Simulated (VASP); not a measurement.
# TlGaSe2 (I4/mcm) in VASP: single point with r2SCAN

Aim: the single point of TlGaSe2 with r2SCAN.

Everything below comes from runs of VASP 6.6.1. Logs are shortened: lines on timing, memory, paths and dates and some standing lists are left out, and cuts for length are marked.

## 1. The cell of the first run

The structure is tetragonal, space group I4/mcm (No. 140). The conventional cell has a = 8.139 Å, b = 8.139 Å, c = 6.629 Å, α = 90.00°, β = 90.00°, γ = 90.00°. Ga (site symmetry -42m) has 4 Se at 2.56 Å and 2 Ga at 3.31 Å within 3.4 Å. Se (site symmetry m2m) has 2 Ga at 2.56 Å and 4 Tl at 3.45 Å within 3.5 Å. Within 4.4 Å of Tl (site symmetry 422) lie 2 Tl at 3.31 Å and 8 Se at 3.45 Å and 4 Ga at 4.07 Å.

## 2. Single point, r2SCAN

Input file POSCAR:

```
TlGaSe2
1.0
    0.0000000000      0.0000000000      6.6289730000
    4.0696000000     -4.0696000000      3.3144870000
    4.0696000000      4.0696000000     -3.3144870000
Ga Se Tl
2 4 2
Direct
    0.7500000000      0.5000000000      0.5000000000
    0.2500000000      0.5000000000      0.5000000000
    0.6700000000      0.5000000000      0.8400000000
    0.1700000000      0.1600000000      0.5000000000
    0.3300000000      0.5000000000      0.1600000000
    0.8300000000      0.8400000000      0.5000000000
    0.2500000000      0.0000000000      0.0000000000
    0.7500000000      0.0000000000      0.0000000000
```

Input file INCAR.step1:

```
ALGO = Normal
EDIFF = 1E-4
ENCUT = 520
GGA = PE
ISMEAR = -1
LASPH = T
LCHARG = F
LREAL = F
LWAVE = T
NBANDS = 48
NELM = 100
PREC = Accurate
SIGMA = 0.1
```

Input file INCAR.step2:

```
ALGO = Normal
EDIFF = 1E-7
ENCUT = 520
ISIF = 2
ISMEAR = -1
ISTART = 1
LASPH = T
LCHARG = F
LMIXTAU = T
LREAL = F
LWAVE = F
METAGGA = R2SCAN
NBANDS = 48
NELM = 100
PREC = Accurate
SIGMA = 0.1
```

Input file KPOINTS:

```
k-points
0
Gamma
  5 5 5
```

Potentials or basis: VASP PAW PBE potentials, release 64 (Ga_d, Se, Tl_d).

On the command line:

```sh
> cat potpaw_PBE.64/Ga_d/POTCAR potpaw_PBE.64/Se/POTCAR potpaw_PBE.64/Tl_d/POTCAR > POTCAR
> cp INCAR.step1 INCAR
> mpirun -np 1 vasp_std > vasp.out
> cp INCAR.step2 INCAR
> mpirun -np 1 vasp_std > vasp.out
```

OUTCAR:

```text
EDIFF = 1E-7
   ENCUT = 520
   ISIF = 2
   ISMEAR = -1
   ISTART = 1
   LASPH = T
   LREAL = F
   METAGGA = R2SCAN
   NELM = 100
   PREC = Accurate

 ion  position               nearest neighbor table
   1  0.750  0.500  0.500-   4 2.56   5 2.56   3 2.56   6 2.56
   2  0.250  0.500  0.500-   3 2.56   6 2.56   5 2.56   4 2.56
   3  0.670  0.500  0.840-   2 2.56   1 2.56   7 3.45   7 3.45   8 3.45   8 3.45
   4  0.170  0.160  0.500-   1 2.56   2 2.56   8 3.45   8 3.45   7 3.45   7 3.45
   5  0.330  0.500  0.160-   1 2.56   2 2.56   8 3.45   8 3.45   7 3.45   7 3.45
   6  0.830  0.840  0.500-   2 2.56   1 2.56   7 3.45   7 3.45   8 3.45   8 3.45
   7  0.250  0.000  0.000-   8 3.31   8 3.31   6 3.45   3 3.45   3 3.45   6 3.45   5 3.45   4 3.45
                             4 3.45   5 3.45
   8  0.750  0.000  0.000-   7 3.31   7 3.31   4 3.45   5 3.45   5 3.45   4 3.45   6 3.45   3 3.45
                             6 3.45   3 3.45

  LATTYP: Found a body centered tetragonal cell.
 ALAT       =     8.1392000000
 C/A-ratio  =     0.8144501917

  Lattice vectors:

 A1 = (   4.0696000000,  -4.0696000000,  -3.3144860000)
 A2 = (  -4.0696000000,   4.0696000000,  -3.3144870000)
 A3 = (   4.0696000000,   4.0696000000,   3.3144860000)

Analysis of symmetry for initial positions (statically):
=====================================================================
 Subroutine PRICEL returns:
 Original cell was already a primitive cell.

 Routine SETGRP: Setting up the symmetry group for a
 body centered tetragonal supercell.

 Subroutine GETGRP returns: Found 16 space group operations
 (whereof  8 operations were pure point group operations)
 out of a pool of 16 trial point group operations.

The static configuration has the point symmetry C_4h.
 The point group associated with its full space group is D_4h.

Analysis of symmetry for dynamics (positions and initial velocities):
=====================================================================
 Subroutine PRICEL returns:
 Original cell was already a primitive cell.

 Routine SETGRP: Setting up the symmetry group for a
 body centered tetragonal supercell.

 Subroutine GETGRP returns: Found 16 space group operations
 (whereof  8 operations were pure point group operations)
 out of a pool of 16 trial point group operations.

The dynamic configuration has the point symmetry C_4h.
 The point group associated with its full space group is D_4h.

 Subroutine INISYM returns: Found 16 space group operations
 (whereof  8 operations are pure point group operations),
 and found     1 'primitive' translations

----------------------------------------------------------------------------------------

                                     Primitive cell

  volume of cell :     219.5734

  direct lattice vectors                    reciprocal lattice vectors
     0.000000000  0.000000000  6.628973000     0.000000000  0.122862216  0.150852930
     4.069600000 -4.069600000  3.314487000     0.122862198 -0.122862198  0.000000000
     4.069600000  4.069600000 -3.314487000     0.122862198  0.122862198  0.000000000

  length of vectors
     6.628973000  6.641469144  6.641469144     0.194555212  0.173753386  0.173753386

  position of ions in fractional coordinates (direct lattice)
     0.750000000  0.500000000  0.500000000
     0.250000000  0.500000000  0.500000000
     0.670000000  0.500000000  0.840000000
     0.170000000  0.160000000  0.500000000
     0.330000000  0.500000000  0.160000000
     0.830000000  0.840000000  0.500000000
     0.250000000  0.000000000  0.000000000
     0.750000000  0.000000000  0.000000000

  ion indices of the primitive-cell ions
   primitive index   ion index
                 1           1
                 2           2
                 3           3
                 4           4
                 5           5
                 6           6
                 7           7
                 8           8

----------------------------------------------------------------------------------------

 KPOINTS: k-points

Automatic generation of k-mesh.
 Grid dimensions read from file:
 generate k-points for:    5    5    5

 Generating k-lattice:

  Cartesian coordinates                     Fractional coordinates (reciprocal lattice)
     0.000000000  0.024572443  0.030170586     0.200000000  0.000000000  0.000000000
     0.024572440 -0.024572440  0.000000000     0.000000000  0.200000000  0.000000000
     0.024572440  0.024572440  0.000000000     0.000000000  0.000000000  0.200000000

  Length of vectors
     0.038911042  0.034750677  0.034750677

  Shift w.r.t. Gamma in fractional coordinates (k-lattice)
     0.000000000  0.000000000  0.000000000

 Subroutine IBZKPT returns following result:
 ===========================================

 Found     18 irreducible k-points:

 Following reciprocal coordinates:
            Coordinates               Weight
  0.000000  0.000000  0.000000      1.000000
  0.200000  0.000000  0.000000      8.000000
  0.400000  0.000000  0.000000      8.000000
  0.000000  0.200000  0.000000      4.000000
  0.400000  0.200000 -0.000000      8.000000
 -0.400000  0.200000  0.000000     16.000000
[... 10 lines left out ...]
  0.000000  0.400000  0.400000      4.000000
  0.200000 -0.400000  0.400000      2.000000
   k-points           NKPTS =     18   k-points in BZ     NKDIM =     18   number of bands    NBANDS=     48
   number of dos      NEDOS =    301   number of ions     NIONS =      8
   total plane-waves  NPLWV = 125000
   dimension x,y,z NGX =    50 NGY =   50 NGZ =   50
   dimension x,y,z NGXF=   100 NGYF=  100 NGZF=  100
   ions per type =               2   4   2
   NGX,Y,Z   is equivalent  to a cutoff of  12.54, 12.52, 12.52 a.u.
   NGXF,Y,Z  is equivalent  to a cutoff of  25.08, 25.03, 25.03 a.u.
 SYSTEM =  unknown system
   PREC   = accura    normal or accurate (medium, high low for compatibility)
   ISTART =      1    job   : 0-new  1-cont  2-samecut
   ICHARG =      0    charge: 1-file 2-atom 10-const
   ISPIN  =      1    spin polarized calculation?
   LNONCOLLINEAR =      F non collinear calculations
   LSORBIT =      F    spin-orbit coupling
   LASPH  =      T    aspherical Exc in radial PAW
   ENCUT  =  520.0 eV  38.22 Ry    6.18 a.u.  12.33 12.35 12.35*2*pi/ulx,y,z
   NELM   =    100;   NELMIN=  2; NELMDL=  0     # of ELM steps
   EDIFF  = 0.1E-06   stopping-criterion for ELM
   LREAL  =      F    real-space projection
   EDIFFG = 0.1E-05   stopping-criterion for IOM
   NSW    =      0    number of steps for IOM
   IBRION =     -1    ionic relax: 0-MD 1-quasi-New 2-CG
   NFREE  =      0    steps in history (QN), initial steepest desc. (CG)
   ISIF   =      2    stress and relaxation
   ISYM   =      2    0-nonsym 1-usesym 2-fastsym
   POTIM  = 0.5000    time-step for ionic-motion
   TEBEG  =    0.0;   TEEND  =   0.0 temperature during run
   PSTRESS=    0.0 pullay stress
   NELECT =      76.0000    total number of electrons
   NUPDOWN=      -1.0000    fix difference up-down
   EMIN   =  10.00;   EMAX   =-10.00  energy-range for DOS
   EFERMI =   0.00;   METHOD = LEGACY
   ISMEAR =    -1;   SIGMA  =   0.10  broadening in eV -4-tet -1-fermi 0-gaus
   EFERMI_NEDOS =   21; number of points for ismear=-14 and -15
   IALGO  =     38    algorithm
   IMIX   =      4    mixing-type and parameters
     AMIX     =   0.40;   BMIX     =  1.00
     AMIX_MAG =   1.60;   BMIX_MAG =  1.00
  volume/ion in A,a.u.               =      27.45       185.22
  Fermi-wavevector in a.u.,A,eV,Ry     =   1.149440  2.172126 17.976170  1.321211
  Thomas-Fermi vector in A             =   2.286109
   LORBIT       =      0    0 simple, 1 ext, 2 COOP (PROOUT), +10 PAW based schemes
   METAGGA = R2SCAN    functional components
   LHFCALC =     F    Hartree Fock is set to
   AEXX    =    0.0000 exact exchange contribution
   IVDW    =     0    specifies the selected vdW correction
   LEPSILON=     F    determine dielectric tensor
   LRPA    =     F    only Hartree local field effects (RPA)
 non-spin polarized calculation
  energy-cutoff  :      520.00
  volume of cell :      219.57
 maximum number of plane-waves:      5939
 NGX is ok and might be reduce to    50
   NGX = 25   NGY = 25   NGZ = 25

 number of electron      76.0000013 magnetization

 Free energy of the ion-electron system (eV)
  ---------------------------------------------------
  ext. energy  EPLUGINS =         0.00000000
  ---------------------------------------------------
  free energy    TOTEN  =      -191.47517410 eV

  energy without entropy =     -191.47464182  energy(sigma->0) =     -191.47490796

 E-fermi :   3.5018     XC(G=0):  -9.7878

 val. band max:        3.0061922247   @ k =   0.2000  -0.4000   0.4000
 cond. band min:       4.0999710824   @ k =   0.0000   0.4000   0.4000
 fundamental gap:      1.0937788577
 Fermi energy:         3.5018206984

 k-point     1 :       0.0000    0.0000    0.0000
  band No.  band energies     occupation
      1     -12.3661      2.00000
      2     -12.3661      2.00000
      3     -12.3122      2.00000
      4     -12.2832      2.00000
      5     -12.2392      2.00000
      6     -12.2229      2.00000
[... 40 lines left out ...]
     47       8.9347      0.00000
     48       9.1508      0.00000

 k-point     2 :       0.2000    0.0000    0.0000
  band No.  band energies     occupation
      1     -12.3610      2.00000
      2     -12.3609      2.00000
      3     -12.3059      2.00000
      4     -12.2758      2.00000
      5     -12.2412      2.00000
      6     -12.2289      2.00000
[... 40 lines left out ...]
     47       9.0114      0.00000
     48       9.2055      0.00000

 k-point     3 :       0.4000    0.0000    0.0000
  band No.  band energies     occupation
      1     -12.3513      2.00000
      2     -12.3511      2.00000
      3     -12.2907      2.00000
      4     -12.2751      2.00000
      5     -12.2402      2.00000
      6     -12.2402      2.00000
[... 754 lines left out ...]
     47       7.8127      0.00000
     48       7.9690      0.00000

 k-point    18 :       0.2000   -0.4000    0.4000
  band No.  band energies     occupation
      1     -12.3609      2.00000
      2     -12.3609      2.00000
      3     -12.2978      2.00000
      4     -12.2756      2.00000
      5     -12.2425      2.00000
      6     -12.2292      2.00000
[... 40 lines left out ...]
     47       8.0794      0.00000
     48       8.0794      0.00000

------------------------ aborting loop because EDIFF is reached ----------------------------------------

  FORCE on cell =-STRESS in cart. coord.  units (eV):
  Direction    XX          YY          ZZ          XY          YZ          ZX
  --------------------------------------------------------------------------------------
  -------------------------------------------------------------------------------------
  Total       -4.6622336     -4.6622336     -6.3690317      0.0000000      0.0000006     -0.0000000
  in kB      -34.0192640    -34.0192640    -46.4733842      0.0000000      0.0000042     -0.0000000
  external PRESSURE =     -38.1706374 kB  Pullay stress =       0.0000000 kB

 VOLUME and BASIS-vectors are now :
 -----------------------------------------------------------------------------
  energy-cutoff  :      520.00
  volume of cell :      219.57
      direct lattice vectors                 reciprocal lattice vectors
     0.000000000  0.000000000  6.628973000     0.000000000  0.122862216  0.150852930
     4.069600000 -4.069600000  3.314487000     0.122862198 -0.122862198  0.000000000
     4.069600000  4.069600000 -3.314487000     0.122862198  0.122862198  0.000000000

 POSITION                                       TOTAL-FORCE (eV/Angst)
 -----------------------------------------------------------------------------------
      4.06960      0.00000      4.97173        -0.000000      0.000000      0.000000
      4.06960      0.00000      1.65724         0.000000      0.000000      0.000000
      5.45326      1.38366      3.31449        -0.917359     -0.917359      0.000000
      2.68594      1.38366     -0.00000         0.917359     -0.917359      0.000000
      2.68594     -1.38366      3.31449         0.917359      0.917359     -0.000000
      5.45326     -1.38366      6.62897        -0.917359      0.917359     -0.000000
      0.00000      0.00000      1.65724        -0.000000      0.000000      0.000000
      0.00000      0.00000      4.97173        -0.000000      0.000000      0.000000
 -----------------------------------------------------------------------------------
    total drift:                                0.000000      0.000000     -0.000000

  FREE ENERGIE OF THE ION-ELECTRON SYSTEM (eV)
  ---------------------------------------------------
  free  energy   TOTEN  =      -191.4751741041 eV

  energy  without entropy=     -191.4746418212  energy(sigma->0) =     -191.47490796
```

It took 18 min on 1 thread of AMD EPYC 7R13 (Zen 3), shared host; peak memory 0.42 GiB.

Results:

| Quantity | Value |
| --- | --- |
| Free energy | -191.4752 eV |
| Pressure | -3.8 GPa |
| Largest force | 1.297 eV/Å |
| Band gap on the k mesh | 1.09 eV (least direct gap 1.15 eV) |

Forces in eV/Å, atoms in the order of the input:
```
Ga   0.000  0.000  0.000
Ga   0.000  0.000  0.000
Se  -0.917 -0.917  0.000
Se   0.917 -0.917  0.000
Se   0.917  0.917  0.000
Se  -0.917  0.917  0.000
Tl   0.000  0.000  0.000
Tl   0.000  0.000  0.000
```

Caveat: the cell stands under tension; the PAW data sets were made with another functional, which shifts forces and pressure a little; spin-orbit coupling is left out, which moves the levels of the heavy elements. A k mesh can miss the band edges.
